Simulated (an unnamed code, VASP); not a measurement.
## B9CN9O2: VASP beside the unnamed code

```
B N C O
1.0
     7.53000    0.00000    0.00000
    -3.76500    6.52117    0.00000
     0.00000    0.00000   11.00000
B N C O
9 9 1 2
Direct
  0.00165 0.99230 0.07593
  0.00163 0.32549 0.07566
  0.00160 0.65878 0.07596
  0.33493 0.99223 0.07600
  0.33488 0.32550 0.07588
  0.33475 0.65866 0.07617
  0.66846 0.99240 0.07613
  0.66830 0.32551 0.07581
  0.66830 0.65871 0.07598
  0.22383 0.10329 0.07584
  0.22382 0.43661 0.07554
  0.22384 0.76995 0.07610
  0.55717 0.10328 0.07596
  0.55718 0.43661 0.07572
  0.55718 0.76995 0.07695
  0.89052 0.10331 0.07542
  0.89050 0.43662 0.07577
  0.89048 0.76994 0.07610
  0.60070 0.74758 0.39025
  0.74024 0.91460 0.39084
  0.46125 0.58050 0.39018
```

Alike in both runs: functional PBEsol; k mesh 2 × 2 × 1; occupations gaussian, width 0.05 eV; no spin polarisation.

The unnamed code relaxed the structure, and its values are those at the end. VASP's run is a single point on that final structure, the one shown.

|  | VASP | unnamed code |
| --- | --- | --- |
| version | VASP 6.6.1 | unnamed code |
| potentials or method | VASP PAW PBE potentials, release 64 (B, N, C, O) | scalar-relativistic, plane waves, PAW |
| plane-wave cutoff (eV) | 520 | 420 |
| valence electrons in the cell | 88 | 88 |

```tsv
	VASP	unnamed code	unnamed code less VASP
gap on the k mesh at the Fermi level (eV)	4.38	4.40	+0.015
rms of the force components (eV/Å)	0.123	0.003	-0.1201
```

The functional is the same, so the differences come from potentials, cutoffs and numerics. The unnamed code warned: «xc_potential_rough_in_thin_density».

Caveats: the k mesh is coarse (spacing up to 0.48 Å⁻¹), so the values aren't converged; the standard files for N, O and F lose accuracy on very short bonds; the PAW data sets were made with another functional, which shifts forces and pressure a little (VASP). A hybrid or GW would open this gap; PBEsol tends to underestimate it.

Cost of the runs:

- unnamed code: 103 s of wall time on 1 thread (processor not recorded), started by `dft run input.yaml --threads 1 --pin off --max-ram 3072MiB --backend cpu --events-out ev --progress --plain --runs-dir out`.

Each time is that of a single run on a shared host, so it is rough. The unnamed code's time covers its whole relaxation, of 12 steps. The unnamed code was a development build.
